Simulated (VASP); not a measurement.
```
CELL_PARAMETERS angstrom
      0.00000     3.09951     3.09951
      3.09951     0.00000     3.09951
      3.09951     3.09951     0.00000
ATOMIC_POSITIONS crystal
  Mg 0.25000 0.25000 0.25000
  Mg 0.75000 0.75000 0.75000
  Si 0.00000 0.00000 0.00000
```

Computed with r2SCAN meta-GGA, VASP's PBE PAW potentials (set 64) (plane waves; VASP). Settings: 520 eV cut-off, 6×6×6 Γ-centred mesh, Gaussian smearing of 0.050 eV, potentials Mg Si.

### Question
Give the stress tensor in GPa (positive for a compressed cell).

### Answer

```
4.12  0.00  0.00
0.00  4.12  0.00
0.00  0.00  4.12
```
The pressure is its mean diagonal, 4.12 GPa.

The compound is Mg2Si in the antifluorite structure. This cell is one point of a volume scan, at 0.94 of the reference volume.
